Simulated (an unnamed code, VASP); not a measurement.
# Te2Pd: VASP beside the unnamed code, part 2 of 2

One calculation is typed for both programs; each brings its own data sets. How far apart do they land? The cell is taken from a series of runs on this material, whose earlier steps may have relaxed, scaled, displaced or heated it; both programs get it as it stands.

VASP 6.6.1 and the unnamed code.

So far: Set-up; VASP: zone-centre phonons, PBEsol.

## Step 3: unnamed code: zone-centre phonons, PBEsol

Level of this step: the unnamed code beside VASP: Kohn-Sham DFT, plane waves, PBEsol (unnamed code).

The unnamed code runs on its PAW soft_1 files.

The same cell, functional, mesh and smearing now go to the unnamed code, which takes its cutoff from its data sets.

input.yaml

```yaml
crystal:
  lattice:
    - [4.1625823335, 0.0, 0.0]
    - [-2.0812911667, 3.4332400439, 0.0]
    - [0.0, 0.0, 30.424]
  atoms:
    - { symbol: Pd, position: [0.0, 0.0, 0.328687878] }
    - { symbol: Te, position: [0.3383930929, 0.6767861859, 0.3717740081] }
    - { symbol: Te, position: [0.6616069071, 0.3232138141, 0.2856017479] }
  periodic: [true, true, false]
kpoints:
  mp_grid: { grid: [12, 12, 1] }
hamiltonian:
  xc: pbesol
  pseudopotentials: { kind: paw, paw: { folder: soft_1 }, xc_functional: pbe }
scf:
  occupations: { method: gaussian, width: 0.02 }
output:
  eigenvalues: true
phonons:
  method: dfpt
```

Run with:

```console
dft run input.yaml --threads 4 --pin off --max-ram 16384MiB --backend cpu --events-out ev --progress --plain --runs-dir out
```

Numbers of over 12 decimals in the logs are rounded to 6 here.

The program printed:

```text
Warning: crystal.symmetry: narrowed to the stabiliser of the run's FFT grids — unitary ops 4 → 2. A phonons.method: dfpt run fills in the rows of the dynamical matrix that it does not solve by its symmetry operations, which is exact only for operations that map its FFT grids onto themselves: filled in by any other, the frequencies could depend on the order in which like atoms are typed, or, by more than the grids' own error, on where the crystal sits among the grids' points. Excluded: 2 operations. The run can therefore solve more perturbations, solve them on more k-points, or both, and cost more. [rest of the remark cut]
Engine: dft, x86_64-unknown-linux-gnu
Pseudopotentials: kind: paw
Pseudopotential: Pd, paw, valence charge 18, recommended cutoff 420 eV (normal), soft_1/Pd.paw
Pseudopotential: Te, paw, valence charge 16, recommended cutoff 420 eV (normal), soft_1/Te.paw
Functional definition: PBEsol
  exchange = pbesol_x
  correlation = pbesol_c
Crystal: 3 atoms, lattice volume = 434.794 Å³
Basis set: ecut = 420 eV, 8461 PW (Γ), exchange–correlation on 60×60×432 points (8 copies of the dense FFT grid, shifted against one another)
Bands: 30, of which v1, the nominal top of the filled ones, is band 25 counted from 1 (24 counted from 0)
Symmetry: 4 space group operations
k-points: 43 of 144 (irreducible under 2 space group operations, time reversal used)
Non-local potential: Pd, projectors of the file, l = 0: 2, l = 1: 2, l = 2: 2, l = 3: 1
Non-local potential: Te, projectors of the file, l = 0: 2, l = 1: 2, l = 2: 2, l = 3: 1
PAW form: soft (Blöchl's): semilocal exchange-correlation on the pseudo side does not see the compensation charge
PAW frozen core: Pd, regenerated for the run's functional, and the local potential with it (the file was generated under x = pbe(κ = 0.804, μ = 0.219515), c = pbe(β = 0.066725))
PAW frozen core: Te, regenerated for the run's functional, and the local potential with it (the file was generated under x = pbe(κ = 0.804, μ = 0.219515), c = pbe(β = 0.066725))
PAW one-centre angular grid: Pd, 590 points (default); XC on 64 Gauss nodes
PAW one-centre angular grid: Te, 590 points (default); XC on 64 Gauss nodes
Initial density: superposition of atomic densities (neutral atoms: chi_scale 0, normalization atom)
Initial wavefunctions: pseudopotential atomic-orbital guess
Functional: x = pbesol(κ = 0.804, μ = 0.123457), c = pbesol(β = 0.046)
SCF iter   1: F=—  HF=-20714.115958 eV  |F-HF|=—  |Δ(HF+E_count)|=         —  Δρ=6.36e-2  dr2=2.67e1  ethr=3.10e-3  ⟨swp⟩=19.0  Hψ=10359  notcnv=0
preconditioner: auto → Resta (q_TF=auto, 1.903 Å⁻¹)  ε∞=2.2  [insulator: Δε(μ)=1.104 eV  Ē_g=7.780 eV  σ=0.020 eV  W_gap=1.00  n_scr=56 (ndim 8)  ℏωp=8.4 eV  f_vac=0.778  D(μ)=0.00/eV (n_scr^D=0)  ε∞_Penn≈2.2  vacuum switching on, ρ_ref=4.4e-3 e/Å³]
SCF iter   2: F=—  HF=-20716.803011 eV  |F-HF|=—  |Δ(HF+E_count)|=    2.69e0  Δρ=6.64e-2  dr2=2.86e1  ethr=3.10e-3  ⟨swp⟩=6.8  Hψ=4518  notcnv=0  defer=43
preconditioner: auto → LDOS  [insulator: Δε(μ)=0.023 eV  Ē_g=10.015 eV  σ=0.020 eV  W_gap=0.57  n_scr=56 (ndim 8)  ℏωp=8.4 eV  f_vac=0.781  D(μ)=2.92/eV (n_scr^D=10)  ε∞_Penn≈1.7  β→1.0]
SCF iter   3: F=—  HF=-20710.688897 eV  |F-HF|=—  |Δ(HF+E_count)|=    6.11e0  Δρ=1.17e-2  dr2=1.23e0  ethr=3.10e-3  ⟨swp⟩=4.8  Hψ=3896  notcnv=0  defer=41
SCF iter   4: F=—  HF=-20710.492022 eV  |F-HF|=—  |Δ(HF+E_count)|=   1.97e-1  Δρ=2.35e-3  dr2=2.71e-2  ethr=2.46e-3  ⟨swp⟩=3.8  Hψ=2417  notcnv=0  defer=42
SCF iter   5: F=—  HF=-20710.483779 eV  |F-HF|=—  |Δ(HF+E_count)|=   8.24e-3  Δρ=4.49e-4  dr2=7.77e-4  ethr=5.43e-5  ⟨swp⟩=4.1  Hψ=2931  notcnv=0  defer=42
SCF iter   6: F=—  HF=-20710.483821 eV  |F-HF|=—  |Δ(HF+E_count)|=   4.16e-5  Δρ=4.26e-4  dr2=1.49e-3  ethr=1.55e-6  ⟨swp⟩=4.0  Hψ=3387  notcnv=0  defer=42
SCF iter   7: F=—  HF=-20710.483613 eV  |F-HF|=—  |Δ(HF+E_count)|=   2.08e-4  Δρ=5.60e-5  dr2=1.55e-5  ethr=1.55e-6  ⟨swp⟩=2.2  Hψ=1702  notcnv=0  defer=42
SCF iter   8: F=—  HF=-20710.483615 eV  |F-HF|=—  |Δ(HF+E_count)|=   2.08e-6  Δρ=4.10e-5  dr2=1.14e-5  ethr=3.09e-8  ⟨swp⟩=3.1  Hψ=2779  notcnv=0  defer=42
SCF iter   9: F=—  HF=-20710.483614 eV  |F-HF|=—  |Δ(HF+E_count)|=   6.84e-7  Δρ=2.52e-5  dr2=4.97e-6  ethr=2.27e-8  ⟨swp⟩=2.0  Hψ=1650  notcnv=0  defer=42
SCF iter  10: F=—  HF=-20710.483612 eV  |F-HF|=—  |Δ(HF+E_count)|=   2.27e-6  Δρ=6.45e-6  dr2=2.88e-7  ethr=9.94e-9  ⟨swp⟩=2.2  Hψ=1718  notcnv=0  defer=42
SCF iter  11: F=—  HF=-20710.483689 eV  |F-HF|=—  |Δ(HF+E_count)|=   7.73e-5  Δρ=1.27e-6  dr2=1.13e-8  ethr=5.76e-10  ⟨swp⟩=2.6  Hψ=1883  notcnv=0  defer=42
SCF iter  12: F=—  HF=-20710.483689 eV  |F-HF|=—  |Δ(HF+E_count)|=   1.04e-9  Δρ=1.78e-7  dr2=1.58e-10  ethr=2.27e-11  ⟨swp⟩=3.5  Hψ=2697  notcnv=0  defer=42
SCF iter  13: F=—  HF=-20710.483689 eV  |F-HF|=—  |Δ(HF+E_count)|=  1.16e-10  Δρ=5.78e-8  dr2=1.83e-11  ethr=1.00e-12  ⟨swp⟩=3.0  Hψ=2545  notcnv=0  defer=42
SCF iter  14: F=-20710.483689 eV  HF=-20710.483689 eV  |F-HF|=1.82e-11  |Δ(HF+E_count)|=  8.73e-11  Δρ=1.05e-8  dr2=5.97e-13  ethr=1.00e-12  ⟨swp⟩=23.8  Hψ=9660  notcnv=0
SCF 1 converged in 14 iterations: F = -20710.483689 eV  dr2 = 5.97e-13
  greatest PAW one-centre occupation: 0.999 electrons in one spin orbital (limit 2), on the Pd atom at site 0 (counted from 0), in its partial waves of l = 0
DFPT response loops at Γ: preconditioner auto → none (the input reference at scf.mixing.eps_inf says where Resta's filter doesn't serve); β = 0.50; Broyden in place of MSR1
SCF converged after 14 iterations
Free energy (F): -20710.483689 eV
Harris-Foulkes:  -20710.483689 eV  (|F-HF|=1.82e-11)
Internal energy: -20710.483689 eV  (E = F + TS)
E sigma→0 (E₀):  -20710.483689 eV
Fermi energy:    -4.500063 eV
--- Per-component energies (eV) ---
  E_band       = -1554.047964
  E_kinetic    = 792.086744
  E_local      = -104926.202355  (includes V_loc(G=0)·N_el)
  E_nonlocal   = 507.082020
  E_hartree    = 51833.625604
  E_xc         = -380.598463
  E_vxc        = -378.315129  (∫ρ·V_xc dr)
  E_paw        = -12930.534499  (= ΣΔE_a)
  E_vpaw       = -1215.950941  (= ΣTr[D̂ρ^β])
  E_aug_tail   = 0.000383  (compensation charges beyond the density's cutoff)
  E_ewald      = 44393.004728
  E_core_change = 1.052148  (= ΣΔE_core)
  E_smearing   = -0.000000  (= −TS)
  E_closure    = -0.000000  (closes the sum)
  Σ components = -20710.483689   (vs F -20710.483689, Δ=0.00e0)
--- Band table (eV; the first three rows and the last of 43) ---
  k-point 0: bands = [... 21 lower, -6.5383, -5.3035, -4.9963, -4.6016, -3.0909, -3.0834, -0.7658 (-0.7661°), -0.7199, ... 1 higher]
  k-point 1: bands = [... 21 lower, -6.6154, -5.1844, -5.1080, -4.9485, -3.4765, -3.1478, -0.5707 (-0.5716°), -0.4662, ... 1 higher]
  k-point 2: bands = [... 21 lower, -6.8643, -5.6472, -5.4410, -4.8519, -4.2128, -3.2457, -0.2904 (-0.2912°), -0.1448, ... 1 higher]
  k-point 42: bands = [... 21 lower, -7.9777, -7.0432, -6.9133, -5.9292, -4.2249, -3.6256, 0.6161 (0.6161°), 0.7275, ... 1 higher]
  ° read free of the cell's end (the report's vacuum.weakly_bound_levels)
--- Phonons (Γ-DFPT): 9 representative perturbations + reference, on 43 of 144 k-points (Σ response iterations 36) ---
  ASR residual: 3.019e-5 → 0.000e0 eV/Å²; symmetrization residual: 3.373e-5 eV/Å²
  The last average, over the group as it would stand without the narrowing to the FFT grids, took up to 6.527e-6 eV/Å² of the zone centre's force constants
  ASR residual per site (eV/Å²): 3.02e-5 2.43e-5 2.40e-5
  Γ frequencies (cm⁻¹): 0.00 0.00 0.00 114.86 120.99 137.91 181.48 184.23 198.36
  non-analytic LO–TO correction: not included (Born effective charges unavailable; polar crystals: no LO–TO splitting at Γ)
```

The job ended after 58 s (4 threads of AMD EPYC 9R45 (Zen 5), shared host; peak memory 2.1 GiB).

## Step 4: Comparison

Known differences besides the potentials themselves: the unnamed code cuts the interaction across the vacuum, VASP repeats the sheet without a dipole correction; the data sets hold 50 valence electrons in the unnamed code (on its PAW soft_1 files) and 22 in VASP; the cutoff is 420 eV in the unnamed code and 500 eV in VASP; the unnamed code makes its cores anew for this functional, VASP keeps those of its PBE data sets. Total energies have different zeros and are not compared.

The two programs side by side:

```csv
quantity,unnamed code,VASP,difference
optical mode 1 (cm⁻¹),114.9,114.8,+0.08 %
optical mode 2 (cm⁻¹),121.0,120.7,+0.20 %
optical mode 3 (cm⁻¹),137.9,138.1,-0.15 %
optical mode 4 (cm⁻¹),181.5,181.2,+0.17 %
optical mode 5 (cm⁻¹),184.2,183.9,+0.16 %
optical mode 6 (cm⁻¹),198.4,198.2,+0.09 %
```

Modes are paired by rising frequency, not by their patterns, so a pair may set unlike modes beside each other; they are those without the splitting of longitudinal modes. Where the cell holds vacuum, a pressure given here is an average over it and none of the material.

## Step 5: Summary of results

```json
{
 "r.m.s. difference of the optical zone-centre modes, each program's sorted by frequency (zone-centre phonons, PBEsol)": "0.23 cm⁻¹"
}
```

In words: The r.m.s. difference of the optical zone-centre modes, each program's sorted by frequency is 0.23 cm⁻¹ (zone-centre phonons, PBEsol). The data sets hold unlike numbers of valence electrons (50 in the unnamed code and 22 in VASP), so part of the differences may come from the potentials. How closely two codes agree says nothing of how well the functional describes the real material.

[Lines on the potential files, build, host, timing and source positions are cut from VASP's logs without a mark.]

[Logs are printed without paths, hosts, clocks, repeated set-up lines and the standing remarks that a program may print on its own settings, such as how far it seeks lower states.]

[Hosts, paths, dates, database ids (printed as entryN), source tags and the programs' standing remarks are cut or masked in the printed files.]

[VASP runs that did not converge can be left out without a line of their own.]
